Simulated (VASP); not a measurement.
Output of a VASP run:

OSZICAR:
```
       N       E                     dE             d eps       ncg     rms          rms(c)
DAV:   1     0.340579386508E+03    0.34058E+03   -0.19618E+04  2120   0.138E+03
DAV:   2    -0.265575313558E+02   -0.36714E+03   -0.36030E+03  2872   0.502E+02
DAV:   3    -0.507341244181E+02   -0.24177E+02   -0.24120E+02  3592   0.111E+02
DAV:   4    -0.515583920974E+02   -0.82427E+00   -0.82365E+00  3392   0.183E+01
DAV:   5    -0.515767951475E+02   -0.18403E-01   -0.18402E-01  3264   0.235E+00    0.182E+01
DAV:   6    -0.429716339797E+02    0.86052E+01   -0.59682E+01  3136   0.493E+01    0.920E+00
DAV:   7    -0.424535322675E+02    0.51810E+00   -0.67493E+00  3136   0.172E+01    0.415E+00
DAV:   8    -0.424044957622E+02    0.49037E-01   -0.10710E+00  3952   0.807E+00    0.189E+00
DAV:   9    -0.423515645065E+02    0.52931E-01   -0.29143E-01  3104   0.414E+00    0.735E-01
DAV:  10    -0.423507237418E+02    0.84076E-03   -0.28800E-02  3032   0.122E+00    0.148E-01
DAV:  11    -0.423505130452E+02    0.21070E-03   -0.28452E-03  3360   0.351E-01    0.565E-02
DAV:  12    -0.423505070767E+02    0.59685E-05   -0.97744E-05  3312   0.726E-02    0.366E-02
DAV:  13    -0.423505101563E+02   -0.30796E-05   -0.31258E-05  3288   0.371E-02    0.747E-03
DAV:  14    -0.423505093644E+02    0.79194E-06   -0.38100E-06  2752   0.149E-02
   1 F= -.42350509E+02 E0= -.42350509E+02  d E =-.506978E-09
```

**OUTCAR**
```
------------------------ aborting loop because EDIFF is reached ----------------------------------------
  FORCE on cell =-STRESS in cart. coord.  units (eV):
  Direction    XX          YY          ZZ          XY          YZ          ZX
  --------------------------------------------------------------------------------------
  Total      -10.5342590    -10.5342634    -10.0694583      0.0000000     -0.0000014      0.0000000
  in kB     -236.3579313   -236.3580303   -225.9291649      0.0000000     -0.0000314      0.0000000
  external PRESSURE =    -232.8817088 kB  Pullay stress =       0.0000000 kB
  volume of cell :       71.41
      direct lattice vectors                 reciprocal lattice vectors
     2.929425000  1.691305000  2.402088000     0.170681960  0.098543255  0.138768147
    -2.929425000  1.691305000  2.402088000    -0.170681960  0.098543255  0.138768147
     0.000000000 -3.382609000  2.402088000     0.000000000 -0.197086510  0.138768188
 POSITION                                       TOTAL-FORCE (eV/Angst)
 -----------------------------------------------------------------------------------
      0.00000      0.00000      7.11064         0.000000      0.000000      0.052680
      0.00000      0.00000      3.58108         0.000000      0.000000      0.976471
      1.46000      0.84293      4.58751        -0.714167     -0.412324     -0.343050
     -1.46000      0.84293      4.58751         0.714167     -0.412324     -0.343050
      0.00000     -1.68586      4.58751         0.000000      0.824649     -0.343050
 -----------------------------------------------------------------------------------
    total drift:                               -0.000000     -0.000008      0.003260
  FREE ENERGIE OF THE ION-ELECTRON SYSTEM (eV)
  ---------------------------------------------------
  free  energy   TOTEN  =       -42.3505093644 eV

  energy  without entropy=      -42.3505093639  energy(sigma->0) =      -42.35050936
```
(Selected blocks of OUTCAR.)

File POSCAR:
```
KNbO3
1
    2.9294250000     1.6913050000     2.4020880000
   -2.9294250000     1.6913050000     2.4020880000
    0.0000000000    -3.3826090000     2.4020880000
K Nb O
1 1 3
Direct
  0.9867300000   0.9867300000   0.9867300000
  0.4969400000   0.4969400000   0.4969400000
  0.9688600000   0.4704700000   0.4704700000
  0.4704700000   0.9688600000   0.4704700000
  0.4704700000   0.4704700000   0.9688600000
```

**Question.** Reconstruct the remaining input files.

**Answer.** Several could match; the one computed here: the input of the run itself, LDA (Ceperley-Alder, Perdew-Zunger), plane waves, VASP's LDA PAW potentials (set 64).

**KPOINTS**
```
Automatic mesh
0
G
  7 7 7
```

**INCAR**
```
ALGO  =  Normal
EDIFF  =  1E-6
ENCUT  =  400
ISIF  =  2
ISMEAR  =  -1
LASPH  =  .True.
LCHARG  =  .False.
LMAXMIX  =  4
LREAL  =  .False.
LWAVE  =  .False.
NELM  =  100
PREC  =  Accurate
SIGMA  =  0.05
SYSTEM  =  KNbO3
```

POTCAR, in this order: K_sv Nb_sv O (LDA.64 set). Program: vasp_std.

At this cut-off the stress carries a Pulay error, which pulls relaxed volumes low.

The structure comes from a computed database's KNbO3 entry (R3m); how it stands against other phases isn't given here. The cell was not relaxed at this level. The run is one of a series of settings (GGA removed, POTCAR K_sv Nb_sv O (LDA.64 set) against the base run), some of them coarse on purpose.
